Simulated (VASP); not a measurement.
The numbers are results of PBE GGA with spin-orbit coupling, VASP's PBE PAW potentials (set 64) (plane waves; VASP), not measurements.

Input for VASP

File POSCAR:
```
Mg2Ge
1
    0.0000000000     3.2024450000     3.2024450000
    3.2024450000     0.0000000000     3.2024450000
    3.2024450000     3.2024450000     0.0000000000
Mg Ge
2 1
Direct
  0.7500000000   0.7500000000   0.7500000000
  0.2500000000   0.2500000000   0.2500000000
  0.0000000000   0.0000000000   0.0000000000
```

**KPOINTS**
```
Automatic mesh
0
G
  6 6 6
```

**INCAR**
```
SYSTEM = Mg2Ge
PREC = Accurate
ENCUT = 300
EDIFF = 1E-6
NELM = 100
ALGO = Normal
LREAL = .FALSE.
LASPH = .TRUE.
ISMEAR = -1
SIGMA = 0.136
GGA = PE
LMAXMIX = 4
LWAVE = .FALSE.
LCHARG = .FALSE.
ISIF = 2
LSORBIT = .TRUE.
LNONCOLLINEAR = .TRUE.
MAGMOM = 0.0 0.0 0.0 0.0 0.0 0.0 0.0 0.0 0.0
GGA_COMPAT = .FALSE.
LORBIT = 11
```

POTCAR, in this order: Mg Ge_d (PBE.64 set). Program: vasp_ncl.

Output

OUTCAR:
```
 ion  position               nearest neighbor table
   1  0.750  0.750  0.750-   3 2.77   3 2.77   3 2.77   3 2.77   2 3.20   2 3.20   2 3.20   2 3.20
                             2 3.20   2 3.20
   2  0.250  0.250  0.250-   3 2.77   3 2.77   3 2.77   3 2.77   1 3.20   1 3.20   1 3.20   1 3.20
                             1 3.20   1 3.20
   3  0.000  0.000  0.000-   1 2.77   1 2.77   1 2.77   2 2.77   2 2.77   2 2.77   2 2.77   1 2.77
  LATTYP: Found a face centered cubic cell.
 ALAT       =     6.4048900000
 Subroutine PRICEL returns:
 Original cell was already a primitive cell.
 Subroutine GETGRP returns: Found 48 space group operations
The static configuration has the point symmetry O_h .
The dynamic configuration has the point symmetry O_h .
The overall configuration has the point symmetry O_h .
 Subroutine INISYM returns: Found 48 space group operations
 Subroutine IBZKPT returns following result:
 Found     16 irreducible k-points:

 Following reciprocal coordinates:
            Coordinates               Weight
  0.000000  0.000000  0.000000      1.000000
  0.166667  0.000000  0.000000      8.000000
  0.333333  0.000000  0.000000      8.000000
  0.500000  0.000000  0.000000      4.000000
  0.166667  0.166667  0.000000      6.000000
...
```

File OSZICAR:
```
       N       E                     dE             d eps       ncg     rms          rms(c)
DAV:   1     0.960922370443E+02    0.96092E+02   -0.65922E+03   952   0.170E+03
DAV:   2     0.595607814668E+01   -0.90136E+02   -0.86904E+02   856   0.408E+02
DAV:   3    -0.834722201873E+01   -0.14303E+02   -0.14182E+02  1014   0.121E+02
DAV:   4    -0.882223248081E+01   -0.47501E+00   -0.47431E+00   972   0.243E+01
DAV:   5    -0.883112094239E+01   -0.88885E-02   -0.88875E-02  1002   0.335E+00    0.325E+00
DAV:   6    -0.842771399370E+01    0.40341E+00   -0.54061E-01   990   0.413E+00    0.169E+00
DAV:   7    -0.834801009458E+01    0.79704E-01   -0.27851E-01   958   0.365E+00    0.550E-01
DAV:   8    -0.834858732991E+01   -0.57724E-03   -0.19459E-02  1018   0.211E+00    0.308E-01
DAV:   9    -0.834866810466E+01   -0.80775E-04   -0.47666E-04   950   0.265E-01    0.939E-02
DAV:  10    -0.834862595380E+01    0.42151E-04   -0.75067E-04  1020   0.455E-01    0.214E-02
DAV:  11    -0.834863391074E+01   -0.79569E-05   -0.15645E-04   978   0.927E-02    0.134E-02
DAV:  12    -0.834862908034E+01    0.48304E-05   -0.26252E-05   824   0.335E-02    0.221E-03
DAV:  13    -0.834862935377E+01   -0.27344E-06   -0.19316E-06   840   0.119E-02
   1 F= -.83486294E+01 E0= -.83395226E+01  d E =-.182136E-01  mag=    -0.0000    -0.0000     0.0000
```

**OUTCAR**
```
------------------------ aborting loop because EDIFF is reached ----------------------------------------
  FORCE on cell =-STRESS in cart. coord.  units (eV):
  Direction    XX          YY          ZZ          XY          YZ          ZX
  --------------------------------------------------------------------------------------
  Total       -0.1547236     -0.1547236     -0.1547236      0.0000000     -0.0000000      0.0000000
  in kB       -3.7739139     -3.7739139     -3.7739139      0.0000000     -0.0000000      0.0000000
  external PRESSURE =      -3.7739139 kB  Pullay stress =       0.0000000 kB
  volume of cell :       65.69
      direct lattice vectors                 reciprocal lattice vectors
     0.000000000  3.202445000  3.202445000    -0.156130706  0.156130706  0.156130706
     3.202445000  0.000000000  3.202445000     0.156130706 -0.156130706  0.156130706
     3.202445000  3.202445000  0.000000000     0.156130706  0.156130706 -0.156130706
  FREE ENERGIE OF THE ION-ELECTRON SYSTEM (eV)
  ---------------------------------------------------
  free  energy   TOTEN  =        -8.3486293538 eV

  energy  without entropy=       -8.3304157832  energy(sigma->0) =       -8.33952257

 total charge

# of ion       s       p       d       tot
------------------------------------------
    1        0.180   0.137   0.023   0.340
    2        0.180   0.137   0.023   0.340
    3        1.114   1.361   9.963  12.438
--------------------------------------------------
tot          1.475   1.635  10.008  13.118

 magnetization (x)

# of ion       s       p       d       tot
------------------------------------------
    1        0.000  -0.000  -0.000   0.000
    2        0.000  -0.000   0.000   0.000
    3        0.000   0.000  -0.000   0.000
--------------------------------------------------
tot          0.000  -0.000  -0.000   0.000

 magnetization (y)

# of ion       s       p       d       tot
------------------------------------------
    1        0.000   0.000   0.000   0.000
    2        0.000  -0.000  -0.000   0.000
    3        0.000   0.000  -0.000  -0.000
--------------------------------------------------
tot          0.000  -0.000  -0.000   0.000

 magnetization (z)

# of ion       s       p       d       tot
------------------------------------------
    1        0.000  -0.000  -0.000   0.000
    2        0.000  -0.000  -0.000   0.000
    3        0.000  -0.000  -0.000  -0.000
--------------------------------------------------
tot          0.000  -0.000  -0.000   0.000

 Ion:    1  E_soc:     -0.0000617

 Ion:    2  E_soc:     -0.0000617

 Ion:    3  E_soc:     -0.0187252
```
(Selected blocks of OUTCAR.)

At this cut-off the stress carries a Pulay error, which pulls relaxed volumes low.

The structure comes from a computed database's Mg2Ge entry; how it stands against other phases isn't given here. The cell was not relaxed at this level. The run is one of a series of settings (GGA_COMPAT = .FALSE., LNONCOLLINEAR = .TRUE., LSORBIT = .TRUE., MAGMOM = 0.0 0.0 0.0 0.0 0.0 0.0 0.0 0.0 0.0, program vasp_ncl against the base run), some of them coarse on purpose.
